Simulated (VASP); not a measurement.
**TePdSe: single point with PBE+D3(BJ)**

TePdSe, a slab with vacuum:

```
Pd Se Te
1.0
     3.68401    0.00000    0.00000
    -1.84201    3.19045    0.00000
     0.00000    0.00000   23.62963
Pd Se Te
2 2 2
Cartesian
  0.0000 0.0000 6.1482
  -0.3070 0.5317 12.3915
  0.0000 2.1270 7.5648
  -0.3070 2.6587 10.9748
  0.0000 2.1270 4.5000
  -0.3070 2.6587 14.0396
```

The cell was built by a generator and needn't be a form met in nature.

The cell isn't the ideal one: upper layer slid by (0/6, 1/6) of the cell.

```
Program                : VASP 6.6.1
Task                   : single point
Functional             : PBE
Dispersion             : D3(BJ)
Potentials or basis    : VASP PAW PBE potentials, release 64 (Pd, Se, Te)
Cutoff                 : 520 eV
k mesh                 : 9 × 9 × 1
Occupations            : gaussian, width 0.1 eV
Spin                   : no spin polarisation
Dipole correction      : yes
Further INCAR settings : ALGO = Fast; EDIFF = 1e-06; NBANDS = 31
```

- Largest force: 0.301 eV/Å
- Band gap on the k mesh: none (metal or under the smearing width)
- Dispersion energy per atom: -0.367 eV
- Work function of the upper face: 4.38 eV
- Work function of the lower face: 4.38 eV

Forces on the atoms (eV/Å):
```
Pd   0.002 -0.011  0.254
Pd  -0.008  0.008 -0.254
Se  -0.018  0.032  0.299
Se   0.019 -0.031 -0.299
Te   0.003  0.000 -0.160
Te   0.001  0.003  0.160
```

Levels at points of the mesh, in eV from the Fermi level:
```tsv
k point	band 20	band 21	band 22	band 23	band 24	band 25
(0.00, 0.00, 0.00)	0.64	0.74	0.77	1.52	1.52	1.52
```

It took 6 min on 1 thread of Intel(R) Xeon(R) Platinum 8259CL CPU @ 2.50GHz (Skylake/Cascade Lake), with other jobs on the host, peak memory 0.52 GiB.

The run has no spin-orbit coupling, so splittings on Te are missing.
